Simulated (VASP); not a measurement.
A convergence study with VASP on Si (diamond): one setting is varied, all else stays as given below, so the limit is that of these other settings.

```
CELL_PARAMETERS angstrom
      0.00000     2.71550     2.71550
      2.71550     0.00000     2.71550
      2.71550     2.71550     0.00000
ATOMIC_POSITIONS crystal
  Si 0.00000 0.00000 0.00000
  Si 0.25000 0.25000 0.25000
```

Calculation: PBEsol GGA, VASP's PBE PAW potentials (set 64) (plane waves; VASP). The tightest run used: 550 eV cut-off, 13×13×13 Monkhorst-Pack mesh, Gaussian smearing of 0.050 eV, potentials Si. In this scheme meshes with even divisions are shifted off Γ, while odd ones contain it.

**Question.** The settings run are 1×1×1 mesh; 2×2×2 mesh; 3×3×3 mesh; 4×4×4 mesh; 5×5×5 mesh; 6×6×6 mesh; 7×7×7 mesh; 8×8×8 mesh; 9×9×9 mesh; 10×10×10 mesh; 11×11×11 mesh; 12×12×12 mesh; 13×13×13 mesh. From which on does the energy per atom stay within 0.005 eV/atom of the tightest run?

**Answer.** From 8×8×8 mesh on: it is off by 0.0000 there and by no more than 0.005 in any finer run, while 7×7×7 mesh is off by 0.0051. The odd meshes, which contain Γ, set this limit: among the even, shifted ones 4×4×4 is already off by only 0.0014.
```json
[
 {"setting": "1×1×1 mesh", "E (eV/atom)": "2.8885", "pressure (GPa)": "42.12", "irreducible k-points": "1", "difference judged (eV/atom)": "8.6351"},
 {"setting": "2×2×2 mesh", "E (eV/atom)": "-5.6609", "pressure (GPa)": "0.66", "irreducible k-points": "2", "difference judged (eV/atom)": "0.0857"},
 {"setting": "3×3×3 mesh", "E (eV/atom)": "-5.4252", "pressure (GPa)": "2.27", "irreducible k-points": "4", "difference judged (eV/atom)": "0.3214"},
 {"setting": "4×4×4 mesh", "E (eV/atom)": "-5.7452", "pressure (GPa)": "0.24", "irreducible k-points": "10", "difference judged (eV/atom)": "0.0014"},
 {"setting": "5×5×5 mesh", "E (eV/atom)": "-5.7123", "pressure (GPa)": "0.47", "irreducible k-points": "10", "difference judged (eV/atom)": "0.0344"},
 {"setting": "6×6×6 mesh", "E (eV/atom)": "-5.7466", "pressure (GPa)": "0.24", "irreducible k-points": "28", "difference judged (eV/atom)": "0.0000"},
 {"setting": "7×7×7 mesh", "E (eV/atom)": "-5.7415", "pressure (GPa)": "0.27", "irreducible k-points": "20", "difference judged (eV/atom)": "0.0051"},
 {"setting": "8×8×8 mesh", "E (eV/atom)": "-5.7466", "pressure (GPa)": "0.25", "irreducible k-points": "60", "difference judged (eV/atom)": "0.0000"},
 {"setting": "9×9×9 mesh", "E (eV/atom)": "-5.7457", "pressure (GPa)": "0.25", "irreducible k-points": "35", "difference judged (eV/atom)": "0.0009"},
 {"setting": "10×10×10 mesh", "E (eV/atom)": "-5.7466", "pressure (GPa)": "0.25", "irreducible k-points": "110", "difference judged (eV/atom)": "0.0000"},
 {"setting": "11×11×11 mesh", "E (eV/atom)": "-5.7465", "pressure (GPa)": "0.25", "irreducible k-points": "56", "difference judged (eV/atom)": "0.0001"},
 {"setting": "12×12×12 mesh", "E (eV/atom)": "-5.7466", "pressure (GPa)": "0.25", "irreducible k-points": "182", "difference judged (eV/atom)": "0.0000"},
 {"setting": "13×13×13 mesh", "E (eV/atom)": "-5.7466", "pressure (GPa)": "0.25", "irreducible k-points": "84", "difference judged (eV/atom)": "0.0000"}
]
```

The compound is Si in the diamond structure. The cell was not relaxed at this level.
